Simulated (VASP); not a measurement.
These are RPBE GGA, VASP's PBE PAW potentials (set 64) (plane waves; VASP) values and carry that method's errors.

Input for VASP

File POSCAR:
```
TiSe2
7.698180
  0.2326560101  -0.4029720396   0.0000000000
  0.2326560101   0.4029720396   0.0000000000
  0.0000000000   0.0000000000   0.9999999466
Ti Se
1 2
Cart
  0.0000000000   0.0000000000   0.0000000000
  0.2326560101   0.1343242818   0.2016253569
  0.2326560101  -0.1343242818   0.7983745897
```

File KPOINTS:
```
Automatic mesh
0
Gamma
11 11 5
0 0 0
```

**INCAR**
```
SYSTEM=TiSe2
PREC=Accurate; ENCUT=520; LREAL=F
LASPH=T
EDIFF=1E-7; NELM=100; ALGO=Normal
LMAXMIX=4
ISMEAR=-5
GGA=RP
ISIF=2
LWAVE=F; LCHARG=T; LORBIT=11
NEDOS=601
LEFG=T
```

POTCAR, in this order: Ti_sv Se (PBE.64 set). Program: vasp_std.

What VASP printed:

**OUTCAR**
```
 ion  position               nearest neighbor table
   1  0.000  0.000  0.000-   2 2.59   3 2.59   3 2.59   2 2.59   3 2.59   2 2.59
   2  0.333  0.667  0.202-   1 2.59   1 2.59   1 2.59
   3  0.667  0.333  0.798-   1 2.59   1 2.59   1 2.59
  LATTYP: Found a hexagonal cell.
 ALAT       =     3.5820557503
 C/A-ratio  =     2.1490954149
 Subroutine PRICEL returns:
 Original cell was already a primitive cell.
 Subroutine GETGRP returns: Found 12 space group operations
The static configuration has the point symmetry D_3d.
The dynamic configuration has the point symmetry D_3d.
 Subroutine INISYM returns: Found 12 space group operations
 Subroutine IBZKPT returns following result:
 Found     68 irreducible k-points:

 Following reciprocal coordinates:
            Coordinates               Weight
  0.000000  0.000000  0.000000      1.000000
  0.090909  0.000000  0.000000      6.000000
  0.181818 -0.000000  0.000000      6.000000
  0.272727 -0.000000  0.000000      6.000000
  0.363636 -0.000000  0.000000      6.000000
  0.454545 -0.000000  0.000000      6.000000
  0.090909  0.090909  0.000000      6.000000
  0.181818  0.090909  0.000000     12.000000
  0.272727  0.090909  0.000000     12.000000
  0.363636  0.090909  0.000000     12.000000
  0.454545  0.090909  0.000000      6.000000
  0.181818  0.181818  0.000000      6.000000
  0.272727  0.181818  0.000000     12.000000
  0.363636  0.181818  0.000000     12.000000
  0.272727  0.272727  0.000000      6.000000
  0.363636  0.272727  0.000000      6.000000
  0.000000  0.000000  0.200000      2.000000
  0.090909  0.000000  0.200000      6.000000
  0.000000  0.090909  0.200000      6.000000
  0.181818 -0.000000  0.200000      6.000000
 -0.000000  0.181818  0.200000      6.000000
  0.272727 -0.000000  0.200000      6.000000
...
```

**OSZICAR**
```
       N       E                     dE             d eps       ncg     rms          rms(c)
DAV:   1     0.198663811595E+03    0.19866E+03   -0.11442E+04  2176   0.139E+03
DAV:   2     0.625868599583E+00   -0.19804E+03   -0.19629E+03  2480   0.344E+02
DAV:   3    -0.198542557751E+02   -0.20480E+02   -0.20369E+02  3520   0.103E+02
DAV:   4    -0.205166074263E+02   -0.66235E+00   -0.66210E+00  2768   0.189E+01
DAV:   5    -0.205486297186E+02   -0.32022E-01   -0.32021E-01  3488   0.322E+00    0.123E+01
DAV:   6    -0.189649251135E+02    0.15837E+01   -0.49730E+01  3040   0.493E+01    0.130E+01
DAV:   7    -0.176594249039E+02    0.13055E+01   -0.37959E+01  3104   0.385E+01    0.534E+00
DAV:   8    -0.172750050952E+02    0.38442E+00   -0.54271E+00  2704   0.169E+01    0.228E+00
DAV:   9    -0.172215797560E+02    0.53425E-01   -0.36512E-01  2680   0.459E+00    0.770E-01
DAV:  10    -0.172184547223E+02    0.31250E-02   -0.67843E-02  3008   0.171E+00    0.240E-01
DAV:  11    -0.172207828407E+02   -0.23281E-02   -0.28183E-02  2864   0.111E+00    0.315E-01
DAV:  12    -0.172187118831E+02    0.20710E-02   -0.11418E-02  2928   0.600E-01    0.458E-02
DAV:  13    -0.172187017175E+02    0.10166E-04   -0.15409E-04  2408   0.107E-01    0.268E-02
DAV:  14    -0.172186301677E+02    0.71550E-04   -0.13997E-04  3048   0.653E-02    0.649E-03
DAV:  15    -0.172186241004E+02    0.60674E-05   -0.90412E-06  2264   0.290E-02    0.605E-03
DAV:  16    -0.172186294116E+02   -0.53112E-05   -0.88539E-07  3048   0.775E-03    0.257E-03
DAV:  17    -0.172186313675E+02   -0.19559E-05   -0.18168E-07  1824   0.344E-03    0.123E-03
DAV:  18    -0.172186333663E+02   -0.19988E-05   -0.79304E-08  1312   0.195E-03    0.229E-04
DAV:  19    -0.172186333637E+02    0.25839E-08   -0.10164E-08  1224   0.837E-04
   1 F= -.17218633E+02 E0= -.17218633E+02  d E =0.000000E+00
```

OUTCAR:
```
------------------------ aborting loop because EDIFF is reached ----------------------------------------
  FORCE on cell =-STRESS in cart. coord.  units (eV):
  Direction    XX          YY          ZZ          XY          YZ          ZX
  --------------------------------------------------------------------------------------
  Total        0.1189213      0.1189213     -0.0134960     -0.0000000      0.0000000      0.0000000
  in kB        2.2273420      2.2273421     -0.2527743     -0.0000000      0.0000000      0.0000000
  external PRESSURE =       1.4006366 kB  Pullay stress =       0.0000000 kB
  volume of cell :       85.54
      direct lattice vectors                 reciprocal lattice vectors
     1.791027843 -3.102151296  0.000000000     0.279169306 -0.161178470  0.000000000
     1.791027843  3.102151296  0.000000000     0.279169306  0.161178470  0.000000000
     0.000000000  0.000000000  7.698179589     0.000000000  0.000000000  0.129900841
  FREE ENERGIE OF THE ION-ELECTRON SYSTEM (eV)
  ---------------------------------------------------
  free  energy   TOTEN  =       -17.2186333637 eV

  energy  without entropy=      -17.2186333637  energy(sigma->0) =      -17.21863336

 total charge

# of ion       s       p       d       tot
------------------------------------------
    1        2.174   6.149   1.771  10.094
    2        1.469   2.359   0.029   3.858
    3        1.469   2.359   0.029   3.858
--------------------------------------------------
tot          5.113  10.868   1.829  17.810

 Electric field gradients after diagonalization (V/A^2)
 (convention: |V_zz| > |V_xx| > |V_yy|)
----------------------------------------------------------------------
 ion       V_xx      V_yy      V_zz     asymmetry (V_yy - V_xx)/ V_zz
----------------------------------------------------------------------
   1      11.134    11.132   -22.266       0.000
   2      26.409    26.408   -52.818       0.000
   3      26.409    26.408   -52.818       0.000
```
(Selected blocks of OUTCAR.)

Without a dispersion term in the relaxation, distances and binding between the weakly bound layers, chains or molecules are unreliable, and so is what depends on them. For a metal the tetrahedron method with Blöchl corrections gives inexact stress and forces.

The compound is TiSe2 in the 1T layered structure. It was relaxed first, which changed the volume by +31 %.
